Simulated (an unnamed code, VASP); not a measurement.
# B2O3 (borate glass) in two plane-wave programs

One calculation is typed for both programs; each brings its own data sets. How far apart do they land? Of the first pair: The structure shown is the start of the unnamed-code relaxation below; VASP solves that cell, so the two are compared at the walk's first step.

Program: the unnamed code. Level of theory: plane waves, with VASP 6.6.1 beside it; PBE. Results are calculated unless marked as measured.

## 1. Starting point

The cell holds 25 atoms: 10 B and 15 O. Its edges and angles: a = 6.657 Å, b = 6.657 Å, c = 6.657 Å, α = 90.0°, β = 90.0°, γ = 90.0°. As first built, before any earlier steps moved the atoms or strained the cell (in the runner's words): kind borate glass; units_of_the_quenched_model {'B2O3': 5}; melt_K 2200; rate_K_ps 20; atoms 25.

## 2. The unnamed code: relaxation, PBE

The unnamed code runs on its PAW soft_1 files.

The two programs are compared at the cell with which this relaxation starts, whose forces are those of its first step.

input.yaml

```yaml
crystal:
  lattice:
    - [6.6569, 0.0, 0.0]
    - [0.0, 6.6569, 0.0]
    - [0.0, 0.0, 6.6569]
  atoms:
    - { symbol: B, position: [0.672662, 0.444015, 0.021373] }
    - { symbol: B, position: [0.822034, 0.924848, 0.541519] }
    - { symbol: B, position: [0.231039, 0.973829, 0.443276] }
    - { symbol: B, position: [0.394964, 0.35251, 0.549821] }
    - { symbol: B, position: [0.541677, 0.751192, 0.280628] }
    - { symbol: B, position: [0.562665, 0.087653, 0.837563] }
    - { symbol: B, position: [0.184141, 0.93716, 0.946527] }
    - { symbol: B, position: [0.970886, 0.244511, 0.154862] }
    - { symbol: B, position: [0.811915, 0.396495, 0.503494] }
    - { symbol: B, position: [0.100686, 0.591534, 0.726697] }
    - { symbol: O, position: [0.274514, 0.492717, 0.652553] }
    - { symbol: O, position: [0.073959, 0.079974, 0.065857] }
    - { symbol: O, position: [0.033954, 0.929501, 0.511915] }
    - { symbol: O, position: [0.911455, 0.275917, 0.358271] }
    - { symbol: O, position: [0.351853, 0.835047, 0.333762] }
    - { symbol: O, position: [0.921889, 0.522412, 0.633008] }
    - { symbol: O, position: [0.599889, 0.391499, 0.51078] }
    - { symbol: O, position: [0.111517, 0.752994, 0.865829] }
    - { symbol: O, position: [0.575746, 0.283398, 0.921162] }
    - { symbol: O, position: [0.713532, 0.012214, 0.705878] }
    - { symbol: O, position: [0.316246, 0.163235, 0.492372] }
    - { symbol: O, position: [0.704084, 0.831773, 0.391357] }
    - { symbol: O, position: [0.880823, 0.398137, 0.038595] }
    - { symbol: O, position: [0.582203, 0.600786, 0.133728] }
    - { symbol: O, position: [0.383798, 0.985727, 0.888062] }
  symmetry: { detect: false }
kpoints:
  mp_grid: { grid: [2, 2, 2] }
scf:
  occupations: { method: fermi_dirac, width: 0.05 }
hamiltonian:
  xc: pbe
  pseudopotentials: { kind: paw, paw: { folder: soft_1 } }
output:
  forces: true
  stress: true
relax:
  f_tol: 0.04
  max_steps: 160
  escape_saddle: false
  cell: { stress_tol: 0.4, fix: [] }
```

Command:

```console
> dft run input.yaml --threads 4 --pin off --max-ram 14336MiB --backend cpu --events-out ev --progress --plain --runs-dir out
```

Numbers of over 12 decimals in the logs are rounded to 6 here.

The log of the run:

```text
Engine: dft, aarch64-unknown-linux-gnu
Pseudopotentials: kind: paw
Pseudopotential: B, paw, valence charge 3, recommended cutoff 420 eV (normal), soft_1/B.paw
Pseudopotential: O, paw, valence charge 6, recommended cutoff 420 eV (normal), soft_1/O.paw
Functional definition: PBE
  parameter kappa = 0.804
  parameter beta = 0.066725
  exchange = pbe_x(kappa = kappa, mu = beta*pi^2/3)
  correlation = pbe_c(beta = beta)
Crystal: 25 atoms, lattice volume = 294.996 Å³
Basis set: ecut = 420 eV, 5743 PW (Γ), exchange–correlation on 90×90×90 points (8 copies of the dense FFT grid, shifted against one another)
Bands: 85, of which v1, the nominal top of the filled ones, is band 60 counted from 1 (59 counted from 0)
Symmetry: 1 space group operations
k-points: 8
Non-local potential: B, projectors of the file, l = 0: 2, l = 1: 2, l = 2: 1
Non-local potential: O, projectors of the file, l = 0: 2, l = 1: 2, l = 2: 1
PAW form: soft (Blöchl's): semilocal exchange-correlation on the pseudo side does not see the compensation charge
PAW one-centre angular grid: B, 110 points (default); XC on 64 Gauss nodes
PAW one-centre angular grid: O, 110 points (default); XC on 64 Gauss nodes
Initial density: superposition of atomic densities (chi_scale 0.1, normalization cell, long waves kept (reshape's long-wave potential 0.04 eV rms))
Initial wavefunctions: pseudopotential atomic-orbital guess
Functional: x = pbe(κ = 0.804, μ = 0.219515), c = pbe(β = 0.066725)
SCF iter   1: F=—  HF=-10095.619434 eV  |F-HF|=—  |Δ(HF+E_count)|=         —  Δρ=1.15e-1  dr2=3.46e1  ethr=3.10e-3  ⟨swp⟩=6.1  Hψ=2797  notcnv=0  defer=40
preconditioner: auto → Resta (q_TF=auto, 2.348 Å⁻¹)  ε∞=2.9  [insulator: Δε(μ)=5.913 eV  Ē_g=17.288 eV  σ=0.050 eV  W_gap=1.00  n_scr=80 (ndim 8)  ℏωp=23.7 eV  f_vac=0.109  D(μ)=0.00/eV (n_scr^D=0)  ε∞_Penn≈2.9]
SCF iter   2: F=—  HF=-10086.640332 eV  |F-HF|=—  |Δ(HF+E_count)|=    8.98e0  Δρ=4.15e-2  dr2=2.48e0  ethr=3.10e-3  ⟨swp⟩=3.0  Hψ=1370  notcnv=0  defer=147
SCF iter   3: F=—  HF=-10086.308163 eV  |F-HF|=—  |Δ(HF+E_count)|=   3.32e-1  Δρ=1.99e-2  dr2=8.31e-1  ethr=2.07e-3  ⟨swp⟩=2.5  Hψ=711  notcnv=0  defer=147
SCF iter   4: F=—  HF=-10086.237740 eV  |F-HF|=—  |Δ(HF+E_count)|=   7.04e-2  Δρ=3.24e-3  dr2=2.27e-2  ethr=6.93e-4  ⟨swp⟩=3.0  Hψ=1317  notcnv=0  defer=147
SCF iter   5: F=—  HF=-10086.245567 eV  |F-HF|=—  |Δ(HF+E_count)|=   7.83e-3  Δρ=1.95e-3  dr2=8.78e-3  ethr=1.89e-5  ⟨swp⟩=2.0  Hψ=1065  notcnv=0  defer=147
SCF iter   6: F=—  HF=-10086.247112 eV  |F-HF|=—  |Δ(HF+E_count)|=   1.54e-3  Δρ=6.61e-4  dr2=1.24e-3  ethr=7.32e-6  ⟨swp⟩=2.0  Hψ=854  notcnv=0  defer=147
SCF iter   7: F=—  HF=-10086.247612 eV  |F-HF|=—  |Δ(HF+E_count)|=   5.01e-4  Δρ=2.19e-4  dr2=1.33e-4  ethr=1.03e-6  ⟨swp⟩=2.0  Hψ=853  notcnv=0  defer=147
SCF iter   8: F=—  HF=-10086.247639 eV  |F-HF|=—  |Δ(HF+E_count)|=   2.71e-5  Δρ=6.59e-5  dr2=1.07e-5  ethr=1.11e-7  ⟨swp⟩=2.0  Hψ=989  notcnv=0  defer=147
SCF iter   9: F=—  HF=-10086.247481 eV  |F-HF|=—  |Δ(HF+E_count)|=   1.58e-4  Δρ=1.41e-5  dr2=6.72e-7  ethr=8.90e-9  ⟨swp⟩=2.0  Hψ=1005  notcnv=0  defer=147
SCF iter  10: F=—  HF=-10086.247482 eV  |F-HF|=—  |Δ(HF+E_count)|=   4.73e-7  Δρ=7.07e-6  dr2=1.17e-7  ethr=8.33e-11  ⟨swp⟩=4.6  Hψ=2117  notcnv=0
SCF iter  11: F=-10086.247482 eV  HF=-10086.247482 eV  |F-HF|=1.38e-8  |Δ(HF+E_count)|=   3.09e-8  Δρ=4.03e-6  dr2=3.55e-8  ethr=8.33e-11  ⟨swp⟩=4.0  Hψ=2028  notcnv=0
SCF 1 converged in 11 iterations: F = -10086.247482 eV  dr2 = 3.55e-8
  greatest PAW one-centre occupation: 0.856 electrons in one spin orbital (limit 2), on the O atom at site 22 (counted from 0), in its partial waves of l = 0
relax step   1: F+E_penalty+E_count = -10086.24748167 eV  Δ(F+E_penalty+E_count) = +0.000e0 eV  max|allowed force component| = 1.687e0 eV/Å  Δτ_max = 0.0000 Å  P = -16.120 GPa  Ω = 294.996 Å³  (11 SCF iters, dr2 threshold 1.00e-7 eV, accepted)
[...]
relax step  34: F+E_penalty+E_count = -10092.57698536 eV  Δ(F+E_penalty+E_count) = -2.036e-3 eV  max|allowed force component| = 1.514e-2 eV/Å  Δτ_max = 0.0600 Å  P = +0.057 GPa  Ω = 340.043 Å³  energy of the carried Pulay correction = -1.859e-2 eV  (7 SCF iters, dr2 threshold 5.64e-7 eV, accepted)
[...]
relax step  35: F+E_penalty+E_count = -10092.60254578 eV  Δ(F+E_penalty+E_count) = -2.556e-2 eV  max|allowed force component| = 1.514e-2 eV/Å  Δτ_max = 0.0000 Å  P = +0.111 GPa  Ω = 340.043 Å³  stress off target by 3.69e-1 GPa  SCF on the basis re-selected at this cell (its energy is not comparable with the rows above)  (5 SCF iters)
basis re-selected at this cell: Δ(F+E_penalty+E_count) = -2.556e-2 eV, ΔP = +0.054 GPa vs the last step (what re-selecting the basis moved, of the pressure what is left beyond the Pulay correction that the steps carried, after the strain that the cell walked since its last selection, with what the two solves' SCF thresholds leave and, on support functions, any second-order correction that the steps lacked; it is no m [...]
SCF converged after 5 iterations
Free energy (F): -10092.602546 eV
Harris-Foulkes:  -10092.602546 eV  (|F-HF|=4.36e-9)
Internal energy: -10092.602546 eV  (E = F + TS)
E sigma→0 (E₀):  -10092.602546 eV
Fermi energy:    2.420549 eV
--- Per-component energies (eV) ---
  E_band       = -938.059096
  E_kinetic    = 3036.818224
  E_local      = -10299.394545  (includes V_loc(G=0)·N_el)
  E_nonlocal   = 876.322735
  E_hartree    = 3940.251565
  E_xc         = -1386.400171
  E_vxc        = -1734.453096  (∫ρ·V_xc dr)
  E_paw        = -3239.518551  (= ΣΔE_a)
  E_vpaw       = -697.867937  (= ΣTr[D̂ρ^β])
  E_aug_tail   = 0.012085  (compensation charges beyond the density's cutoff)
  E_ewald      = -3020.693888
  E_smearing   = -0.000000  (= −TS)
  E_closure    = 0.000000  (closes the sum)
  Σ components = -10092.602546   (vs F -10092.602546, Δ=0.00e0)
--- Forces (eV/Å), atoms counted from 1 ---
  atom   1  B      0.00186118     0.00805723     0.00386436
  atom   2  B      0.00161888     0.00443559    -0.00160902
  atom   3  B      0.00368436    -0.00285184     0.00501026
  atom   4  B      0.00360958    -0.00083824    -0.00574326
  atom   5  B     -0.00770560    -0.00847836     0.00223108
  atom   6  B     -0.00209837     0.00669020     0.01513988
  atom   7  B      0.00049800     0.00032123     0.00023410
  atom   8  B      0.00019233    -0.00247839    -0.00003401
  atom   9  B     -0.00262488    -0.00028308    -0.00306942
  atom  10  B      0.00362922    -0.00039710    -0.00134171
  atom  11  O      0.00776959    -0.00824512    -0.00086739
  atom  12  O      0.00462584    -0.00059898    -0.00920195
  atom  13  O      0.00521046     0.00624287    -0.00058703
  atom  14  O     -0.00660342     0.00224378    -0.00072494
  atom  15  O     -0.00348281    -0.00247481     0.00267435
  atom  16  O      0.00244694    -0.00632209    -0.00775346
  atom  17  O      0.00035050     0.00999787     0.00724859
  atom  18  O     -0.00225460    -0.00257363    -0.01269242
  atom  19  O     -0.00501852    -0.00581406    -0.00076820
  atom  20  O      0.00074563    -0.00027552     0.00147733
  atom  21  O     -0.01082936    -0.00062839     0.00193814
  atom  22  O      0.00326669     0.00586420     0.00699154
  atom  23  O     -0.00514485    -0.00601800     0.00056266
  atom  24  O      0.00103833     0.00640720     0.00189460
  atom  25  O      0.00521412    -0.00198662    -0.00487782
  max |Σ_I F_I| component: 4.07e-6 eV/Å
--- Stress (GPa, compression-positive) ---
       -0.011923       0.007267      -0.001763
        0.007256       0.086996      -0.176709
       -0.001770      -0.176702       0.258632
  P = ⅓ Tr σ = 0.1112 GPa (1.112 kbar)
--- Relaxed structure (29 steps of the walk, 28 accepted, 6 SCFs on fresh bases) ---
  F+E_penalty+E_count = -10092.60254578 eV   max|allowed force component| = 1.514e-2 eV/Å   (the final SCF, on the basis selected at the relaxed cell)
  cell:  # Å, volume = 340.0433 Å³
    - [5.971652, -0.104884, 0.860700]
    - [-0.104884, 7.460342, -1.898273]
    - [0.860700, -1.898273, 8.234156]
  atoms:
    - { symbol: B, position: [0.630996, 0.383457, 0.072227] }
    - { symbol: B, position: [0.872626, 0.882023, 0.511447] }
    - { symbol: B, position: [0.277251, 0.994941, 0.452468] }
    - { symbol: B, position: [0.360543, 0.351520, 0.565922] }
    - { symbol: B, position: [0.598531, 0.738688, 0.314814] }
    - { symbol: B, position: [0.561017, 0.083116, 0.797302] }
    - { symbol: B, position: [0.181012, 0.966424, 0.892503] }
    - { symbol: B, position: [0.957376, 0.260271, 0.171645] }
    - { symbol: B, position: [0.797923, 0.414169, 0.511919] }
    - { symbol: B, position: [0.048329, 0.629889, 0.716385] }
    - { symbol: O, position: [0.260703, 0.537134, 0.653145] }
    - { symbol: O, position: [0.128475, 0.118715, 0.064476] }
    - { symbol: O, position: [0.105597, 0.868016, 0.447187] }
    - { symbol: O, position: [0.960664, 0.359167, 0.352407] }
    - { symbol: O, position: [0.496950, 0.919578, 0.370317] }
    - { symbol: O, position: [0.848594, 0.547432, 0.672237] }
    - { symbol: O, position: [0.592708, 0.326214, 0.508381] }
    - { symbol: O, position: [0.026215, 0.824300, 0.843068] }
    - { symbol: O, position: [0.522100, 0.269485, 0.937613] }
    - { symbol: O, position: [0.772020, 0.031756, 0.676950] }
    - { symbol: O, position: [0.225336, 0.193528, 0.537529] }
    - { symbol: O, position: [0.761741, 0.730897, 0.398555] }
    - { symbol: O, position: [0.805550, 0.299810, 0.095045] }
    - { symbol: O, position: [0.547594, 0.575329, 0.172864] }
    - { symbol: O, position: [0.388279, 0.953218, 0.772481] }
```

Run time: 81 s. Hardware: 4 threads of Arm Neoverse V2, shared host; peak memory 0.96 GiB.

The column dr2 measures how far the density is from self-consistency, as an energy; F and HF (Harris–Foulkes) agree once it is small.

[end of part 1 of 2]

[Lines on the potential files, build, host, timing and source positions are cut from VASP's logs without a mark.]

[Logs are printed without paths, hosts, clocks, repeated set-up lines and the standing remarks that a program may print on its own settings, such as how far it seeks lower states.]

[Hosts, paths, dates, database ids (printed as entryN), source tags and the programs' standing remarks are cut or masked in the printed files.]

[VASP runs that did not converge can be left out without a line of their own.]
